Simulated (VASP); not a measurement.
Method: PBE GGA, VASP's PBE PAW potentials (set 64) (plane waves; VASP).

Input for VASP

INCAR:
```
PREC = Accurate
LASPH = .TRUE.
LWAVE = .FALSE.
LCHARG = .FALSE.
SYSTEM = PbO
NELM = 100   # most electronic steps
LREAL = .FALSE.   # projection in real space or not
ENCUT = 600   # plane-wave cut-off (eV)
ISMEAR = 0   # Gaussian
EDIFF = 1E-7   # SCF stop (eV)
SIGMA = 0.05   # width (eV)
ALGO = Normal
ISIF = 2
GGA = PE
LMAXMIX = 4
```

POSCAR:
```
PbO
1.0
  4.0566560665   0.0000000000   0.0000000000
  0.0000000000   4.0566560665   0.0304249205
  0.0000000000   0.0408905762   5.4520768251
Pb O
2 2
Cart
  2.0283280333   0.0319548798   4.2606506354
  4.0566560665   2.0372637297   1.2066386500
  2.0283280333   2.0283280333   0.0152124603
  0.0000000000   0.0000000000   0.0000000000
```

### KPOINTS
```
Automatic mesh
0
G
  6 6 4
0 0 0
```

POTCAR, in this order: Pb_d O (PBE.64 set). Program: vasp_std.

Output of the run:

### OSZICAR
```
       N       E                     dE             d eps       ncg     rms          rms(c)
DAV:   1     0.467918846614E+03    0.46792E+03   -0.21507E+04  2688   0.210E+03
DAV:   2     0.405154097460E+02   -0.42740E+03   -0.42042E+03  2808   0.510E+02
DAV:   3    -0.241959750611E+02   -0.64711E+02   -0.63190E+02  3784   0.201E+02
DAV:   4    -0.263644643731E+02   -0.21685E+01   -0.21675E+01  2912   0.418E+01
DAV:   5    -0.264387710815E+02   -0.74307E-01   -0.74299E-01  3832   0.757E+00    0.126E+01
DAV:   6    -0.217536165585E+02    0.46852E+01   -0.39074E+01  4368   0.457E+01    0.575E+00
DAV:   7    -0.215476743474E+02    0.20594E+00   -0.36899E+00  3456   0.144E+01    0.265E+00
DAV:   8    -0.215604702944E+02   -0.12796E-01   -0.10899E+00  3728   0.755E+00    0.155E+00
DAV:   9    -0.215147169024E+02    0.45753E-01   -0.27119E-01  4096   0.432E+00    0.315E-01
DAV:  10    -0.215180742036E+02   -0.33573E-02   -0.25462E-02  3224   0.101E+00    0.102E-01
DAV:  11    -0.215181014074E+02   -0.27204E-04   -0.56333E-03  4408   0.584E-01    0.104E-01
DAV:  12    -0.215179892101E+02    0.11220E-03   -0.56325E-04  3752   0.263E-01    0.628E-02
DAV:  13    -0.215179563579E+02    0.32852E-04   -0.39608E-04  4400   0.163E-01    0.109E-02
DAV:  14    -0.215179549681E+02    0.13898E-05   -0.46065E-05  3912   0.634E-02    0.332E-03
DAV:  15    -0.215179548957E+02    0.72392E-07   -0.47247E-06  3688   0.281E-02    0.182E-03
DAV:  16    -0.215179556184E+02   -0.72266E-06   -0.10923E-06  3696   0.123E-02    0.171E-03
DAV:  17    -0.215179555177E+02    0.10069E-06   -0.25766E-07  2264   0.558E-03    0.139E-04
DAV:  18    -0.215179554874E+02    0.30293E-07   -0.36057E-08  1688   0.190E-03
   1 F= -.21517955E+02 E0= -.21517955E+02  d E =-.200290E-12
```

File OUTCAR:
```
------------------------ aborting loop because EDIFF is reached ----------------------------------------
  FORCE on cell =-STRESS in cart. coord.  units (eV):
  Direction    XX          YY          ZZ          XY          YZ          ZX
  --------------------------------------------------------------------------------------
  Total        0.0273860      0.0416930      0.0476020      0.0000000     -0.2508623      0.0000000
  in kB        0.4890641      0.7445607      0.8500835      0.0000000     -4.4799392      0.0000000
  external PRESSURE =       0.6945695 kB  Pullay stress =       0.0000000 kB
  volume of cell :       89.72
      direct lattice vectors                 reciprocal lattice vectors
     4.056656067  0.000000000  0.000000000     0.246508450  0.000000000  0.000000000
     0.000000000  4.056656067  0.030424921     0.000000000  0.246522317 -0.001848917
     0.000000000  0.040890576  5.452076825     0.000000000 -0.001375700  0.183426662
 POSITION                                       TOTAL-FORCE (eV/Angst)
 -----------------------------------------------------------------------------------
      2.02833      0.03195      4.26065         0.000000      0.085017      0.010619
      0.00000      2.03726      1.20664         0.000000     -0.085017     -0.010619
      2.02833      2.02833      0.01521         0.000000     -0.041023      0.002325
      0.00000      0.00000      0.00000         0.000000      0.041023     -0.002325
 -----------------------------------------------------------------------------------
    total drift:                                0.000000     -0.000000     -0.000000
  FREE ENERGIE OF THE ION-ELECTRON SYSTEM (eV)
  ---------------------------------------------------
  free  energy   TOTEN  =       -21.5179554874 eV

  energy  without entropy=      -21.5179554874  energy(sigma->0) =      -21.51795549
```
(Selected blocks of OUTCAR.)

Without a dispersion term in the relaxation, distances and binding between the weakly bound layers, chains or molecules are unreliable, and so is what depends on them.

The compound is PbO in the litharge structure. This cell was strained or had an atom moved on purpose.
